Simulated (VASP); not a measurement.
# Native point defects of WS2 (Tungstenite), part 3 of 17

Which native defect is cheapest in WS2 (Tungstenite), and how does that change with the growth condition? The start is a cell from a database of measured crystal structures.

VASP 6.6.1, plane waves and PAW; the level of theory is named at each step.

So far. Step 2 (The host at zero pressure): The run ended after 16 ionic steps, 0.096 eV below its first step, once forces and stress met EDIFFG = -0.02. Step 3 (Relax the host again, on a new basis): The start already met the threshold, so nothing moved. The relaxed cell has a = 3.123, c = 12.133 Å (conventional setting).

The database entry behind the starting cell differs from later determinations by our own check (an axis about 1.4 % long against later determinations), so it need not match the best structure at ambient conditions.

## (4) The host's dielectric tensor, for the charge correction

Level of this step: LDA, no spin polarisation; plane waves and PAW (W, S) (VASP).

Charged cells interact with their images through the host's screening, so the correction needs its dielectric constant.

Contents of INCAR:

```
SYSTEM = WS2
PREC = Accurate
ENCUT = 300
EDIFF = 1E-08
NELM = 120
ISMEAR = 0
SIGMA = 0.05
LREAL = .FALSE.
ALGO = Normal
GGA = CA
NBANDS = 24
LASPH = .TRUE.
LWAVE = .FALSE.
LCHARG = .FALSE.
KPAR = 8
LEPSILON = .TRUE.
IBRION = 8
NSW = 1
```

Contents of POSCAR:

```
WS2
1.0
    3.1228759131      0.0000000000      0.0000000000
   -1.5614379566      2.7044898736      0.0000000000
    0.0000000000      0.0000000000     12.1333678035
W S
2 4
Direct
    0.6666666667      0.3333333333      0.7500000000
    0.3333333333      0.6666666667      0.2500000000
    0.6666666667      0.3333333333      0.3788538122
    0.3333333333      0.6666666667      0.8788538122
    0.6666666667      0.3333333333      0.1211461878
    0.3333333333      0.6666666667      0.6211461878
```

Contents of KPOINTS:

```
Automatic mesh
0
Gamma
8 8 2
0 0 0
```

PAW data sets: W and S (LDA family, release 64).

Launch:

```console
mpirun -np 8 vasp_std
```

The program printed:

```text
[... set-up lines as in an earlier step ...]
 entering main loop
       N       E                     dE             d eps       ncg     rms          rms(c)
DAV:   1     0.122851842856E+03    0.12285E+03   -0.12161E+04   960   0.861E+02
DAV:   2    -0.461419859080E+02   -0.16899E+03   -0.16310E+03  1320   0.209E+02
DAV:   3    -0.551630772261E+02   -0.90211E+01   -0.89541E+01  1264   0.513E+01
DAV:   4    -0.553551965557E+02   -0.19212E+00   -0.19178E+00  1272   0.786E+00
DAV:   5    -0.553601348502E+02   -0.49383E-02   -0.49353E-02  1320   0.105E+00    0.441E+01
DAV:   6    -0.531068942464E+02    0.22532E+01   -0.93926E+00  1272   0.144E+01    0.201E+01
DAV:   7    -0.528209194768E+02    0.28597E+00   -0.35501E+00  1264   0.101E+01    0.875E+00
DAV:   8    -0.526611945843E+02    0.15972E+00   -0.55245E-01  1288   0.442E+00    0.144E+00
DAV:   9    -0.526580966640E+02    0.30979E-02   -0.68609E-02  1296   0.143E+00    0.474E-01
DAV:  10    -0.526560259183E+02    0.20707E-02   -0.14865E-02  1328   0.638E-01    0.262E-01
DAV:  11    -0.526559196853E+02    0.10623E-03   -0.17594E-03  1352   0.242E-01    0.617E-02
DAV:  12    -0.526558731236E+02    0.46562E-04   -0.22523E-04  1336   0.918E-02    0.455E-02
DAV:  13    -0.526558708533E+02    0.22703E-05   -0.33815E-05  1368   0.291E-02    0.679E-03
DAV:  14    -0.526558705847E+02    0.26860E-06   -0.74141E-07  1360   0.472E-03    0.261E-03
DAV:  15    -0.526558705341E+02    0.50571E-07   -0.48464E-07  1368   0.336E-03    0.308E-03
DAV:  16    -0.526558705215E+02    0.12672E-07   -0.25884E-08  1096   0.107E-03    0.149E-03
DAV:  17    -0.526558705200E+02    0.14384E-08   -0.11004E-08   824   0.542E-04
   1 F= -.52655871E+02 E0= -.52655871E+02  d E =-.104628E-15
 Linear response reoptimize wavefunctions to high precision
DAV:   1    -0.526558705190E+02    0.10236E-08   -0.31135E-09   904   0.291E-04
DAV:   2    -0.526558705191E+02   -0.92314E-10   -0.42494E-10   752   0.129E-04
 Linear response G [H, r] |phi>, progress :
  Direction:   1
       N       E                     dE             d eps       ncg     rms
RMM:   1    -0.197645693004E+03   -0.19765E+03   -0.23172E+02  2514   0.931E+01
RMM:   2    -0.151323847301E+03    0.46322E+02   -0.21276E+01  1560   0.259E+01
RMM:   3    -0.151727288965E+03   -0.40344E+00   -0.12935E+00  1691   0.389E+00
RMM:   4    -0.151755053605E+03   -0.27765E-01   -0.33923E-02  1689   0.721E-01
RMM:   5    -0.151756103093E+03   -0.10495E-02   -0.32227E-03  1777   0.169E-01
RMM:   6    -0.151756206043E+03   -0.10295E-03   -0.22727E-04  1775   0.414E-02
RMM:   7    -0.151756211968E+03   -0.59255E-05   -0.55257E-05  1862   0.132E-02
RMM:   8    -0.151756212111E+03   -0.14282E-06    0.13097E-04  1873   0.601E-03
RMM:   9    -0.151756212354E+03   -0.24322E-06   -0.81199E-05  1912   0.436E-03
RMM:  10    -0.151756212474E+03   -0.11989E-06    0.35243E-05  1750   0.383E-03
RMM:  11    -0.151756212927E+03   -0.45264E-06    0.24982E-05  1565   0.370E-03
RMM:  12    -0.151756212606E+03    0.32103E-06    0.50235E-05  1414   0.366E-03
RMM:  13    -0.151756212944E+03   -0.33863E-06    0.10102E-05  1390   0.365E-03
 Linear response G [H, r] |phi>, progress :
  Direction:   2
       N       E                     dE             d eps       ncg     rms
RMM:   1    -0.209974739004E+03   -0.20997E+03   -0.44303E+02  2500   0.910E+01
RMM:   2    -0.161901300224E+03    0.48073E+02   -0.19520E+01  1598   0.244E+01
RMM:   3    -0.162366145078E+03   -0.46484E+00   -0.13854E+00  1696   0.367E+00
RMM:   4    -0.162397255792E+03   -0.31111E-01   -0.40913E-02  1702   0.700E-01
RMM:   5    -0.162398362829E+03   -0.11070E-02   -0.41528E-03  1755   0.169E-01
RMM:   6    -0.162398474059E+03   -0.11123E-03   -0.28359E-04  1781   0.424E-02
RMM:   7    -0.162398479257E+03   -0.51986E-05   -0.42943E-05  1843   0.141E-02
RMM:   8    -0.162398482593E+03   -0.33360E-05    0.33615E-05  1864   0.651E-03
RMM:   9    -0.162398480244E+03    0.23496E-05   -0.14379E-04  1896   0.469E-03
RMM:  10    -0.162398481605E+03   -0.13611E-05   -0.79536E-05  1733   0.408E-03
RMM:  11    -0.162398480258E+03    0.13464E-05   -0.93954E-05  1583   0.392E-03
RMM:  12    -0.162398481181E+03   -0.92245E-06    0.55425E-05  1441   0.387E-03
RMM:  13    -0.162398481227E+03   -0.45843E-07   -0.33138E-05  1414   0.386E-03
 Linear response G [H, r] |phi>, progress :
  Direction:   3
       N       E                     dE             d eps       ncg     rms
RMM:   1    -0.206445213499E+03   -0.20645E+03   -0.25327E+02  2411   0.939E+01
RMM:   2    -0.158238720760E+03    0.48206E+02   -0.25664E+01  1507   0.246E+01
RMM:   3    -0.158701226679E+03   -0.46251E+00   -0.25786E+00  1635   0.393E+00
RMM:   4    -0.158661083713E+03    0.40143E-01   -0.11659E-01  1698   0.752E-01
RMM:   5    -0.158658300752E+03    0.27830E-02   -0.90685E-03  1756   0.182E-01
RMM:   6    -0.158659743112E+03   -0.14424E-02   -0.15647E-02  1785   0.466E-02
RMM:   7    -0.158658606422E+03    0.11367E-02   -0.38212E-03  1830   0.164E-02
RMM:   8    -0.158658140153E+03    0.46627E-03    0.41921E-05  1868   0.839E-03
RMM:   9    -0.158658185492E+03   -0.45339E-04   -0.16795E-04  1861   0.635E-03
RMM:  10    -0.158658172846E+03    0.12646E-04    0.34758E-04  1697   0.573E-03
RMM:  11    -0.158658131409E+03    0.41437E-04    0.57609E-04  1581   0.557E-03
RMM:  12    -0.158658155633E+03   -0.24224E-04    0.40416E-04  1509   0.552E-03
RMM:  13    -0.158658079340E+03    0.76293E-04    0.13669E-03  1495   0.550E-03
 Linear response to external field (no local field effect), progress :
  Direction:   1
       N       E                     dE             d eps       ncg     rms          rms(c)
RMM:   1    -0.381470224633E+01   -0.38147E+01   -0.23430E+01  1835   0.771E+00
RMM:   2    -0.394795125261E+01   -0.13325E+00   -0.16217E-01  1579   0.145E+00
RMM:   3    -0.395347938143E+01   -0.55281E-02   -0.52125E-03  1695   0.240E-01
RMM:   4    -0.395373843721E+01   -0.25906E-03   -0.61801E-04  1727   0.526E-02
RMM:   5    -0.395375603292E+01   -0.17596E-04   -0.35482E-05  1766   0.134E-02
RMM:   6    -0.395375740925E+01   -0.13763E-05   -0.55058E-06  1698   0.371E-03
RMM:   7    -0.395375751167E+01   -0.10242E-06   -0.18106E-06  1582   0.136E-03
RMM:   8    -0.395375752436E+01   -0.12681E-07   -0.87567E-07  1412   0.684E-04
RMM:   9    -0.395375752339E+01    0.96212E-09   -0.19200E-06  1274   0.510E-04
RMM:  10    -0.395375752302E+01    0.37547E-09   -0.20200E-06  1175   0.472E-04
RMM:  11    -0.395375752762E+01   -0.46049E-08   -0.14851E-06  1079   0.464E-04
RMM:  12    -0.395375752939E+01   -0.17719E-08   -0.12758E-06  1033   0.460E-04
RMM:  13    -0.395375753162E+01   -0.22272E-08   -0.16468E-06  1009   0.458E-04
[...]
RMM:   9    -0.173968857527E+01   -0.37180E-03   -0.29626E-05  1693   0.321E-02    0.137E-02
RMM:  10    -0.173966481924E+01    0.23756E-04   -0.11250E-04  1758   0.156E-02    0.709E-03
RMM:  11    -0.173962956461E+01    0.35255E-04   -0.10629E-04  1760   0.436E-03    0.481E-03
RMM:  12    -0.173961224993E+01    0.17315E-04   -0.85764E-05  1837   0.227E-03    0.378E-04
RMM:  13    -0.173961212377E+01    0.12616E-06   -0.89180E-05  1858   0.853E-04    0.178E-04
RMM:  14    -0.173961123020E+01    0.89358E-06   -0.85154E-06  1735   0.529E-04    0.248E-04
RMM:  15    -0.173961168902E+01   -0.45882E-06   -0.62591E-06  1736   0.487E-04    0.133E-04
RMM:  16    -0.173961208716E+01   -0.39815E-06   -0.46023E-06  1512   0.438E-04    0.234E-05
RMM:  17    -0.173961188539E+01    0.20177E-06    0.17017E-06  1090   0.415E-04    0.606E-06
 change of polarisation eV/A/(eV/A) component  3 :    -0.000     0.000     3.342
 dielectric tensor                  component  3 :    -0.000     0.000     6.901
 Linear response DOF=           4
 Linear response progress:
  Degree of freedom:   1/  4
       N       E                     dE             d eps       ncg     rms          rms(c)
RMM:   1    -0.115946661974E+00   -0.11595E+00   -0.10743E-01  5729   0.146E+00
RMM:   2    -0.110419361516E+00    0.55273E-02   -0.42469E-03  5317   0.294E-01    0.193E-01
RMM:   3    -0.109899784124E+00    0.51958E-03   -0.43644E-04  5461   0.883E-02    0.114E-01
RMM:   4    -0.109748953620E+00    0.15083E-03   -0.39595E-04  5324   0.932E-02    0.151E-02
RMM:   5    -0.109787630297E+00   -0.38677E-04    0.14107E-05  5841   0.120E-02    0.412E-03
RMM:   6    -0.109801762479E+00   -0.14132E-04   -0.41403E-06  5779   0.296E-03    0.536E-04
RMM:   7    -0.109801133836E+00    0.62864E-06    0.45649E-06  6086   0.671E-04    0.210E-04
RMM:   8    -0.109800612521E+00    0.52132E-06    0.41040E-07  6199   0.269E-04    0.633E-05
RMM:   9    -0.109800447341E+00    0.16518E-06    0.33359E-07  6333   0.116E-04    0.253E-05
RMM:  10    -0.109800404100E+00    0.43241E-07   -0.21302E-08  6377   0.728E-05    0.502E-06
RMM:  11    -0.109800409700E+00   -0.55996E-08    0.27787E-07  6415   0.579E-05    0.221E-06
RMM:  12    -0.109800417006E+00   -0.73057E-08    0.37425E-08  6100   0.533E-05    0.836E-07
 first order change of Fermi-energy   0.20005E-01
 force on displaced ion       1 direction 1 : -22.669   0.005   0.000
 Born effective charge ion    1 direction 1 :  -0.726   0.000   0.000
 Linear response progress:
  Degree of freedom:   2/  4
       N       E                     dE             d eps       ncg     rms          rms(c)
RMM:   1    -0.169434564345E+00   -0.16943E+00   -0.17841E-01  2052   0.167E+00
RMM:   2    -0.149239798103E+00    0.20195E-01   -0.74032E-03  1549   0.443E-01    0.203E-01
RMM:   3    -0.148591221767E+00    0.64858E-03   -0.67193E-04  1621   0.123E-01    0.122E-01
RMM:   4    -0.148495815756E+00    0.95406E-04   -0.29807E-04  1561   0.891E-02    0.509E-02
RMM:   5    -0.148618873107E+00   -0.12306E-03   -0.43633E-06  1655   0.270E-02    0.152E-02
RMM:   6    -0.148652319893E+00   -0.33447E-04   -0.19668E-06  1635   0.119E-02    0.206E-03
RMM:   7    -0.148657725592E+00   -0.54057E-05    0.26891E-06  1782   0.209E-03    0.160E-03
RMM:   8    -0.148656927080E+00    0.79851E-06   -0.26602E-07  1773   0.483E-04    0.708E-04
RMM:   9    -0.148659546327E+00   -0.26192E-05    0.32011E-07  1788   0.341E-04    0.267E-04
RMM:  10    -0.148659278635E+00    0.26769E-06   -0.11239E-07  1869   0.144E-04    0.908E-05
RMM:  11    -0.148659209872E+00    0.68764E-07   -0.45308E-07  1889   0.971E-05    0.631E-06
RMM:  12    -0.148659202791E+00    0.70807E-08   -0.77841E-08  1938   0.830E-05    0.494E-06
 first order change of Fermi-energy   0.46924E-03
 force on displaced ion       1 direction 3 :  -0.000   0.000 -33.976
 Born effective charge ion    1 direction 3 :   0.000  -0.000  -0.573
 Linear response progress:
  Degree of freedom:   3/  4
       N       E                     dE             d eps       ncg     rms          rms(c)
RMM:   1    -0.918690906780E-01   -0.91869E-01    0.27631E-03  7474   0.171E+00
RMM:   2    -0.903552573507E-01    0.15138E-02   -0.27792E-03  5360   0.268E-01    0.130E-01
RMM:   3    -0.905428642312E-01   -0.18761E-03   -0.23395E-04  5918   0.572E-02    0.768E-02
RMM:   4    -0.908552791432E-01   -0.31241E-03   -0.12667E-04  5643   0.438E-02    0.116E-02
RMM:   5    -0.907683412094E-01    0.86938E-04   -0.13629E-05  6001   0.118E-02    0.542E-03
RMM:   6    -0.907600121447E-01    0.83291E-05   -0.50981E-06  6230   0.258E-03    0.194E-03
RMM:   7    -0.907684228985E-01   -0.84108E-05   -0.15582E-06  6015   0.102E-03    0.364E-04
RMM:   8    -0.907678831532E-01    0.53975E-06    0.62748E-07  6349   0.329E-04    0.111E-04
RMM:   9    -0.907677736346E-01    0.10952E-06    0.98115E-08  6574   0.144E-04    0.397E-05
RMM:  10    -0.907675737701E-01    0.19986E-06    0.32024E-07  6434   0.107E-04    0.116E-05
RMM:  11    -0.907676272401E-01   -0.53470E-07    0.16087E-07  6558   0.881E-05    0.402E-06
RMM:  12    -0.907676341284E-01   -0.68883E-08    0.28749E-07  6355   0.815E-05    0.794E-07
RMM:  13    -0.907676352412E-01   -0.11128E-08    0.21192E-07  5521   0.796E-05    0.279E-07
RMM:  14    -0.907676348084E-01    0.43281E-09    0.23708E-07  4581   0.789E-05    0.174E-07
RMM:  15    -0.907676349091E-01   -0.10065E-09    0.22304E-07  4499   0.788E-05    0.135E-07
RMM:  16    -0.907676347810E-01    0.12811E-09    0.22699E-07  4408   0.788E-05    0.829E-08
 first order change of Fermi-energy  -0.13400E-01
 force on displaced ion       3 direction 1 : -11.004  -0.001   0.001
 Born effective charge ion    3 direction 1 :   0.368   0.001   0.000
 Linear response progress:
  Degree of freedom:   4/  4
       N       E                     dE             d eps       ncg     rms          rms(c)
RMM:   1    -0.154188421714E+00   -0.15419E+00    0.84791E-03  2185   0.182E+00
RMM:   2    -0.148308271920E+00    0.58801E-02   -0.43998E-03  1599   0.342E-01    0.368E-01
RMM:   3    -0.148197531572E+00    0.11074E-03   -0.47799E-04  1658   0.102E-01    0.261E-01
RMM:   4    -0.148351633958E+00   -0.15410E-03   -0.30376E-04  1655   0.611E-02    0.350E-02
RMM:   5    -0.148356889763E+00   -0.52558E-05   -0.47557E-05  1667   0.312E-02    0.122E-02
RMM:   6    -0.148346392617E+00    0.10497E-04   -0.99859E-06  1740   0.957E-03    0.335E-03
RMM:   7    -0.148346738927E+00   -0.34631E-06   -0.19388E-06  1804   0.235E-03    0.207E-03
RMM:   8    -0.148351469523E+00   -0.47306E-05   -0.38818E-06  1829   0.125E-03    0.693E-04
RMM:   9    -0.148352396013E+00   -0.92649E-06   -0.74885E-07  1834   0.511E-04    0.307E-04
RMM:  10    -0.148352506349E+00   -0.11034E-06   -0.10302E-06  1911   0.281E-04    0.186E-04
RMM:  11    -0.148352461589E+00    0.44760E-07   -0.12391E-06  1888   0.188E-04    0.842E-05
RMM:  12    -0.148352513581E+00   -0.51992E-07   -0.10385E-06  1960   0.156E-04    0.282E-05
RMM:  13    -0.148352559360E+00   -0.45778E-07   -0.78428E-07  1962   0.125E-04    0.650E-06
RMM:  14    -0.148352579203E+00   -0.19844E-07   -0.57384E-07  2012   0.115E-04    0.220E-06
RMM:  15    -0.148352578017E+00    0.11865E-08   -0.60984E-07  2035   0.112E-04    0.995E-07
RMM:  16    -0.148352576556E+00    0.14607E-08   -0.60279E-07  1653   0.110E-04    0.326E-07
RMM:  17    -0.148352576569E+00   -0.12873E-10   -0.51455E-07  1460   0.110E-04    0.283E-07
RMM:  18    -0.148352576054E+00    0.51531E-09   -0.57122E-07  1431   0.110E-04    0.151E-07
RMM:  19    -0.148352576091E+00   -0.37644E-10   -0.58083E-07  1414   0.110E-04    0.125E-07
RMM:  20    -0.148352576044E+00    0.47231E-10   -0.58552E-07  1399   0.110E-04    0.135E-07
RMM:  21    -0.148352575948E+00    0.96240E-10   -0.58895E-07  1398   0.110E-04    0.113E-07
RMM:  22    -0.148352576206E+00   -0.25792E-09   -0.61050E-07  1385   0.110E-04    0.115E-07
 first order change of Fermi-energy  -0.96736E+00
 force on displaced ion       3 direction 3 :  -0.000  -0.000 -19.255
 Born effective charge ion    3 direction 3 :   0.000   0.000   0.287
 Born effective charges drift removed
 Linear response finished
```

It took 65 s on 8 MPI ranks of Intel Xeon 6975P-C (Granite Rapids), shared host; peak memory 2.8 GiB; 8.1 min of CPU time.

(Part 3 of 17 ends here.)

[Lines on the potential files, build, host, timing and source positions are cut from VASP's logs without a mark.]

[Logs are printed without paths, hosts, clocks, repeated set-up lines and the standing remarks that a program may print on its own settings, such as how far it seeks lower states.]

[Hosts, paths, dates, database ids (printed as entryN), source tags and the programs' standing remarks are cut or masked in the printed files.]

[In band tables of VASP the shares of atoms and orbitals are scaled to a sum of 1 inside the atoms' spheres.]

[Runs that stopped without an error message from VASP are left out.]
